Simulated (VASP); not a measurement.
# Adsorption sites of OH on Ag(100), part 2 of 6

Aim: adsorption energies of OH on the high-symmetry sites of Ag(100), at a coverage of 1/4.

VASP 6.6.1, plane waves and PAW; the level of theory is named at each step.

So far. Step 3 (The bulk reference, job self-consistent run, k-mesh …): The run ends at a pressure of 0.26 GPa.

**4. Surface relaxation**

Level of this step: PBEsol; plane waves and PAW (Ag) (VASP).

System of this step: Ag(100). The cell holds 16 atoms: 16 Ag. Cell: a = 5.729 Å, b = 5.729 Å, c = 21.076 Å, α = 90.0°, β = 90.0°, γ = 90.0°. It derives from Ag. 4 layers of fcc Ag, cut at this functional's lattice. Vacuum lies along c.

The free atoms relax, while those held by selective dynamics keep their cut positions.

The input, INCAR:

```
SYSTEM = Ag
PREC = Normal
ENCUT = 440
EDIFF = 1E-05
NELM = 120
ISMEAR = 1
SIGMA = 0.15
LREAL = Auto
ALGO = Fast
GGA = PS
NBANDS = 109
LASPH = .TRUE.
LORBIT = 11
LWAVE = .FALSE.
LCHARG = .FALSE.
KPAR = 2
NCORE = 2
IBRION = 2
NSW = 40
ISIF = 2
EDIFFG = -0.03
POTIM = 0.4
MAXMIX = 40
IDIPOL = 3
LDIPOL = .TRUE.
DIPOL = 0.5 0.5 0.5
```

The input, POSCAR:

```
Ag
1.0
    5.7288599428      0.0000000000      0.0000000000
    0.0000000000      5.7288599428      0.0000000000
    0.0000000000      0.0000000000     21.0763735710
Ag
16
Selective dynamics
Direct
    0.2500000000      0.2500000000      0.3558486900  F F F
    0.7500000000      0.2500000000      0.3558486900  F F F
    0.2500000000      0.7500000000      0.3558486900  F F F
    0.7500000000      0.7500000000      0.3558486900  F F F
    0.0000000000      0.0000000000      0.4519495600  F F F
    0.5000000000      0.0000000000      0.4519495600  F F F
    0.0000000000      0.5000000000      0.4519495600  F F F
    0.5000000000      0.5000000000      0.4519495600  F F F
    0.2500000000      0.2500000000      0.5480504400  T T T
    0.7500000000      0.2500000000      0.5480504400  T T T
    0.2500000000      0.7500000000      0.5480504400  T T T
    0.7500000000      0.7500000000      0.5480504400  T T T
    0.0000000000      0.0000000000      0.6441513100  T T T
    0.5000000000      0.0000000000      0.6441513100  T T T
    0.0000000000      0.5000000000      0.6441513100  T T T
    0.5000000000      0.5000000000      0.6441513100  T T T
```

The input, KPOINTS:

```
Automatic mesh
0
Gamma
4 4 1
0 0 0
```

Potentials, in the order of the species: Ag (PBE family, release 64).

On the command line:

```bash
$ mpirun -np 4 vasp_std
```

What it wrote:

```text
[banner, memory and clock lines left out]
running    4 mpi-ranks, on    1 nodes
 distrk:  each k-point on    2 cores,    2 groups
 distr:  one band on    2 cores,    1 groups

 POSCAR found type information on POSCAR Ag
 POSCAR found :  1 types and      16 ions
 [... a notice as in an earlier step ...]

 LDA part: xc-table for (Slater+PW92), standard interpolation
 POSCAR, INCAR and KPOINTS ok, starting setup
 FFT: planning ... GRIDC
 FFT: planning ... GRID_SOFT
 FFT: planning ... GRID
 WAVECAR not read
 entering main loop
       N       E                     dE             d eps       ncg     rms          rms(c)
DAV:   1     0.103153347224E+04    0.10315E+04   -0.74972E+04  1316   0.124E+03
DAV:   2    -0.135682474968E+02   -0.10451E+04   -0.98857E+03  1423   0.289E+02
DAV:   3    -0.524618284605E+02   -0.38894E+02   -0.38045E+02  1432   0.541E+01
DAV:   4    -0.530315674596E+02   -0.56974E+00   -0.56816E+00  1504   0.647E+00
DAV:   5    -0.530428837739E+02   -0.11316E-01   -0.11312E-01  1483   0.917E-01    0.204E+01
RMM:   6    -0.483993106854E+02    0.46436E+01   -0.16086E+01  1311   0.140E+01    0.124E+01
RMM:   7    -0.482202551869E+02    0.17906E+00   -0.11958E+00  1311   0.283E+00    0.629E+00
RMM:   8    -0.481830397952E+02    0.37215E-01   -0.14474E-01  1313   0.114E+00    0.965E-01
RMM:   9    -0.481700806009E+02    0.12959E-01   -0.25267E-02  1313   0.527E-01    0.185E-01
RMM:  10    -0.481701288459E+02   -0.48245E-04   -0.35956E-03  1326   0.171E-01    0.111E-01
RMM:  11    -0.481702318929E+02   -0.10305E-03   -0.15691E-03  1316   0.114E-01    0.769E-02
RMM:  12    -0.481701889546E+02    0.42938E-04   -0.34452E-04  1335   0.524E-02    0.541E-02
RMM:  13    -0.481701838075E+02    0.51471E-05   -0.12316E-04  1278   0.314E-02    0.230E-02
RMM:  14    -0.481703853921E+02   -0.20158E-03   -0.17532E-04  1291   0.309E-02    0.147E-02
RMM:  15    -0.481704391705E+02   -0.53778E-04   -0.25168E-05   857   0.122E-02    0.869E-03
RMM:  16    -0.481705532514E+02   -0.11408E-03   -0.26918E-05   818   0.114E-02    0.885E-03
RMM:  17    -0.481706182982E+02   -0.65047E-04   -0.10264E-05   792   0.667E-03    0.408E-03
RMM:  18    -0.481706810158E+02   -0.62718E-04   -0.64902E-06   766   0.483E-03    0.263E-03
RMM:  19    -0.481707285335E+02   -0.47518E-04   -0.10766E-06   322   0.218E-03    0.204E-03
RMM:  20    -0.481707695989E+02   -0.41065E-04   -0.12871E-06   478   0.258E-03    0.696E-04
RMM:  21    -0.481707837797E+02   -0.14181E-04   -0.81834E-07   411   0.217E-03    0.794E-04
RMM:  22    -0.481707850988E+02   -0.13191E-05   -0.12553E-08   190   0.124E-03
   1 F= -.48170785E+02 E0= -.48166641E+02  d E =-.481708E+02
 curvature:   0.00 expect dE= 0.000E+00 dE for cont linesearch  0.000E+00
 trial: gam= 0.00000 g(F)=  0.113E-01 g(S)=  0.000E+00 ort = 0.000E+00 (trialstep = 0.100E+01)
 search vector abs. value=  0.113E-01
 bond charge predicted
       N       E                     dE             d eps       ncg     rms          rms(c)
DAV:   1    -0.481786908105E+02   -0.79070E-02   -0.30300E+00  1358   0.469E+00    0.144E-01
RMM:   2    -0.481801647319E+02   -0.14739E-02   -0.15329E-02  1310   0.548E-01    0.120E-01
RMM:   3    -0.481802427772E+02   -0.78045E-04   -0.20325E-03  1316   0.203E-01    0.556E-02
RMM:   4    -0.481801354417E+02    0.10734E-03   -0.57697E-04  1311   0.959E-02    0.193E-02
RMM:   5    -0.481802481094E+02   -0.11267E-03   -0.10185E-04  1286   0.417E-02    0.737E-03
RMM:   6    -0.481803117550E+02   -0.63646E-04   -0.30937E-05   831   0.201E-02    0.262E-03
RMM:   7    -0.481803135107E+02   -0.17556E-05   -0.63933E-06   759   0.855E-03
   2 F= -.48180314E+02 E0= -.48175874E+02  d E =-.952841E-02
[...]
3 F= -.48189299E+02 E0= -.48184260E+02  d E =-.185140E-01
[...]
4 F= -.48189337E+02 E0= -.48184369E+02  d E =-.185522E-01
[...]
5 F= -.48189354E+02 E0= -.48184360E+02  d E =-.185693E-01
[...]
6 F= -.48190764E+02 E0= -.48185849E+02  d E =-.140915E-02
 ZBRENT: can't locate minimum, use default step
 trial-energy change:   -0.001409  1 .order   -0.001157   -0.001251   -0.001063
 step:   5.6085(harm=  9.3271)  dis= 0.00000  next Energy=   -48.193516 (dE=-0.416E-02)
 bond charge predicted
       N       E                     dE             d eps       ncg     rms          rms(c)
DAV:   1    -0.481908524886E+02   -0.91478E-04   -0.46744E+00  1308   0.575E+00    0.135E-01
RMM:   2    -0.481929448829E+02   -0.20924E-02   -0.21810E-02  1309   0.676E-01    0.621E-02
RMM:   3    -0.481933115487E+02   -0.36667E-03   -0.35135E-03  1316   0.266E-01    0.659E-02
RMM:   4    -0.481933672262E+02   -0.55677E-04   -0.69676E-04  1340   0.106E-01    0.673E-02
RMM:   5    -0.481933649455E+02    0.22807E-05   -0.18152E-04  1232   0.514E-02    0.637E-02
RMM:   6    -0.481933270258E+02    0.37920E-04   -0.58885E-05  1171   0.277E-02    0.461E-02
RMM:   7    -0.481933139531E+02    0.13073E-04   -0.75788E-05  1238   0.277E-02    0.366E-02
RMM:   8    -0.481933102447E+02    0.37084E-05   -0.36595E-05   955   0.198E-02
   7 F= -.48193310E+02 E0= -.48188589E+02  d E =-.395581E-02
 curvature:  -4.06 expect dE=-0.510E-03 dE for cont linesearch -0.497E-03
 trial: gam=-0.18005 g(F)=  0.126E-03 g(S)=  0.000E+00 ort = 0.349E-03 (trialstep = 0.224E+01)
 search vector abs. value=  0.322E-04
 reached required accuracy - stopping structural energy minimisation
```

It took 5 min on 4 MPI ranks of Intel Xeon Platinum 8488C (Sapphire Rapids), shared host; peak memory 1.2 GiB; 20 min of CPU time.

Parts of OUTCAR (step 4):

```text
  LATTYP: Found a simple tetragonal cell.
 ALAT       =     5.7288599428
 C/A-ratio  =     3.6789821677

 Subroutine GETGRP returns: Found 16 space group operations
 (whereof  8 operations were pure point group operations)

The static configuration has the point symmetry C_4v.
 The point group associated with its full space group is D_4h.

 Found      6 irreducible k-points:

   k-points           NKPTS =      6   k-points in BZ     NKDIM =      6   number of bands    NBANDS=    109

   dimension x,y,z NGX =    30 NGY =   30 NGZ =  108
   dimension x,y,z NGXF=    60 NGYF=   60 NGZF=  216

   ENCUT  =  440.0 eV  32.34 Ry    5.69 a.u.   9.80  9.80 36.05*2*pi/ulx,y,z

   NELECT =     176.0000    total number of electrons

 dipolmoment           0.000000      0.000000     -0.001743 electrons x Angstroem

 E-fermi :   0.7245

 k-point     1 :       0.0000    0.0000    0.0000
  band No.  band energies     occupation
    ...
     84       0.2873      2.00030
     85       0.2873      2.00030
     86       0.2985      2.00045
     87       0.2985      2.00045
     88       0.4734      2.03939
     89       0.7983      0.26807
     90       0.7983      0.26807
     91       0.8223      0.11584
     92       0.8223      0.11584
     93       2.0281     -0.00000
    ...

 k-point     2 :       0.2500    0.0000    0.0000
  band No.  band energies     occupation
    ...
     84      -1.4099      2.00000
     85      -1.3756      2.00000
     86       0.6718      1.55525
     87       0.6750      1.52615
     88       0.7467      0.75197
     89       0.9391     -0.06119
     90       1.3927     -0.00000
     91       1.4022     -0.00000
     92       2.4664     -0.00000
     93       2.4670     -0.00000
    ...

  Total       -4.1686920     -4.1686920     -2.5200348      0.0000000      0.0000000      0.0000000
  in kB       -9.6555740     -9.6555740     -5.8369346      0.0000000      0.0000000      0.0000000
  external PRESSURE =      -8.3826942 kB  Pullay stress =       0.0000000 kB

  energy-cutoff  :      440.00
  volume of cell :      691.72
      direct lattice vectors                 reciprocal lattice vectors
     5.728859943  0.000000000  0.000000000     0.174554800  0.000000000  0.000000000
     0.000000000  5.728859943  0.000000000     0.000000000  0.174554800  0.000000000
     0.000000000  0.000000000 21.076373571     0.000000000  0.000000000  0.047446492

 POSITION                                       TOTAL-FORCE (eV/Angst)
 -----------------------------------------------------------------------------------
      1.43221      1.43221      7.50000         0.000000     -0.000000      0.175836
      4.29664      1.43221      7.50000         0.000000     -0.000000      0.175836
      1.43221      4.29664      7.50000        -0.000000      0.000000      0.175836
      4.29664      4.29664      7.50000         0.000000      0.000000      0.175836
      0.00000      0.00000      9.52546         0.000000      0.000000     -0.139495
      2.86443      0.00000      9.52546         0.000000      0.000000     -0.139495
      0.00000      2.86443      9.52546        -0.000000     -0.000000     -0.139495
      2.86443      2.86443      9.52546         0.000000     -0.000000     -0.139495
      1.43221      1.43221     11.56500         0.000000      0.000000     -0.009400
      4.29664      1.43221     11.56500        -0.000000      0.000000     -0.009400
      1.43221      4.29664     11.56500         0.000000     -0.000000     -0.009400
      4.29664      4.29664     11.56500         0.000000     -0.000000     -0.009400
      0.00000      0.00000     13.53909        -0.000000     -0.000000     -0.026941
      2.86443      5.72886     13.53909        -0.000000     -0.000000     -0.026941
      0.00000      2.86443     13.53909        -0.000000     -0.000000     -0.026941
      2.86443      2.86443     13.53909        -0.000000     -0.000000     -0.026941
 -----------------------------------------------------------------------------------
    total drift:                                0.000000      0.000000      0.178709

  FREE ENERGIE OF THE ION-ELECTRON SYSTEM (eV)
  ---------------------------------------------------
  free  energy   TOTEN  =       -48.1933102447 eV

  energy  without entropy=      -48.1791467757  energy(sigma->0) =      -48.18858909

 vacuum level on the upper side and lower side of the slab         4.942         4.951

 total charge
# of ion       s       p       d       tot
------------------------------------------
    1        0.429   0.206   9.184   9.819
    2        0.429   0.206   9.184   9.819
    3        0.429   0.206   9.184   9.819
    4        0.429   0.206   9.184   9.819
    5        0.415   0.317   9.149   9.881
    6        0.415   0.317   9.149   9.881
    7        0.415   0.317   9.149   9.881
    8        0.415   0.317   9.149   9.881
    9        0.419   0.326   9.149   9.894
   10        0.419   0.326   9.149   9.894
   11        0.419   0.326   9.149   9.894
   12        0.419   0.326   9.149   9.894
   13        0.433   0.214   9.185   9.833
   14        0.433   0.214   9.185   9.833
   15        0.433   0.214   9.185   9.833
   16        0.433   0.214   9.185   9.833
--------------------------------------------------
tot          6.784   4.251 146.671 157.706

[... 1 part as in an earlier step ...]

[... 7 further parts left out ...]
```

CONTCAR:

```
Ag
   1.00000000000000
     5.7288599427999998    0.0000000000000000    0.0000000000000000
     0.0000000000000000    5.7288599427999998    0.0000000000000000
     0.0000000000000000    0.0000000000000000   21.0763735710000013
  Ag
    16
Selective dynamics
Direct
     0.2500000000000000    0.2500000000000000    0.3558486900000020   F   F   F
     0.7500000000000000    0.2500000000000000    0.3558486900000020   F   F   F
     0.2500000000000000    0.7500000000000000    0.3558486900000020   F   F   F
     0.7500000000000000    0.7500000000000000    0.3558486900000020   F   F   F
     0.0000000000000000    0.0000000000000000    0.4519495600000027   F   F   F
     0.5000000000000000    0.0000000000000000    0.4519495600000027   F   F   F
     0.0000000000000000    0.5000000000000000    0.4519495600000027   F   F   F
     0.5000000000000000    0.5000000000000000    0.4519495600000027   F   F   F
     0.2500000000000000    0.2500000000000000    0.5487188889126029   T   T   T
     0.7500000000000000    0.2500000000000000    0.5487188889126029   T   T   T
     0.2500000000000000    0.7500000000000000    0.5487188889126029   T   T   T
     0.7500000000000000    0.7500000000000000    0.5487188889126029   T   T   T
     0.0000000000000000    0.0000000000000000    0.6423821061840541   T   T   T
     0.5000000000000000    1.0000000000000000    0.6423821061840541   T   T   T
     0.0000000000000000    0.5000000000000000    0.6423821061840541   T   T   T
     0.5000000000000000    0.5000000000000000    0.6423821061840541   T   T   T
```

The run keeps the 8 symmetry operations of its start, so it cannot find a distortion of lower symmetry.

Relaxation path:

```tsv
step	energy less that of the first step (eV)	largest force (eV/Å)
1	0.0000	0.1925
2	-0.0095	0.1432
3	-0.0185	0.0725
4	-0.0186	0.0656
5	-0.0186	0.0596
6	-0.0200	0.0483
7	-0.0225	0.0269
```

The atoms that moved most (Å):

```tsv
atom	dx	dy	dz	length
Ag13	0.000	0.000	-0.037	0.037
Ag14	0.000	0.000	-0.037	0.037
Ag15	0.000	0.000	-0.037	0.037
Ag16	0.000	0.000	-0.037	0.037
Ag9	0.000	0.000	0.014	0.014
Ag10	0.000	0.000	0.014	0.014
Ag11	0.000	0.000	0.014	0.014
Ag12	0.000	0.000	0.014	0.014
```

The relaxed structure:

```cif
data_structure
_symmetry_space_group_name_H-M 'P 1'
_symmetry_Int_Tables_number 1
_cell_length_a 5.7289
_cell_length_b 5.7289
_cell_length_c 21.0764
_cell_angle_alpha 90.000
_cell_angle_beta 90.000
_cell_angle_gamma 90.000
_cell_volume 691.72
loop_
_atom_site_label
_atom_site_type_symbol
_atom_site_fract_x
_atom_site_fract_y
_atom_site_fract_z
_atom_site_occupancy
Ag1 Ag 0.25000 0.25000 0.35585 1
Ag2 Ag 0.75000 0.25000 0.35585 1
Ag3 Ag 0.25000 0.75000 0.35585 1
Ag4 Ag 0.75000 0.75000 0.35585 1
Ag5 Ag 0.00000 0.00000 0.45195 1
Ag6 Ag 0.50000 0.00000 0.45195 1
Ag7 Ag 0.00000 0.50000 0.45195 1
Ag8 Ag 0.50000 0.50000 0.45195 1
Ag9 Ag 0.25000 0.25000 0.54872 1
Ag10 Ag 0.75000 0.25000 0.54872 1
Ag11 Ag 0.25000 0.75000 0.54872 1
Ag12 Ag 0.75000 0.75000 0.54872 1
Ag13 Ag 0.00000 0.00000 0.64238 1
Ag14 Ag 0.50000 0.00000 0.64238 1
Ag15 Ag 0.00000 0.50000 0.64238 1
Ag16 Ag 0.50000 0.50000 0.64238 1
```

This step gave:

```yaml
electronic_cycles: 56
electrons: 176
free_energy_toten: -48.19 eV
energy_at_zero_smearing: -48.19 eV
fermi_energy: 0.7245 eV
dipole_moment: 0, 0, -0.001743 e·Å
```

The run ended after 7 ionic steps, 0.023 eV below its first step, once the forces on the free atoms met EDIFFG = -0.03.

(Continued in part 3 of 6.)

[Lines on the potential files, build, host, timing and source positions are cut from VASP's logs without a mark.]

[Logs are printed without paths, hosts, clocks, repeated set-up lines and the standing remarks that a program may print on its own settings, such as how far it seeks lower states.]

[Hosts, paths, dates, database ids (printed as entryN), source tags and the programs' standing remarks are cut or masked in the printed files.]

[Runs that stopped without an error message from VASP are left out.]

[In band tables of VASP the shares of atoms and orbitals are scaled to a sum of 1 inside the atoms' spheres.]
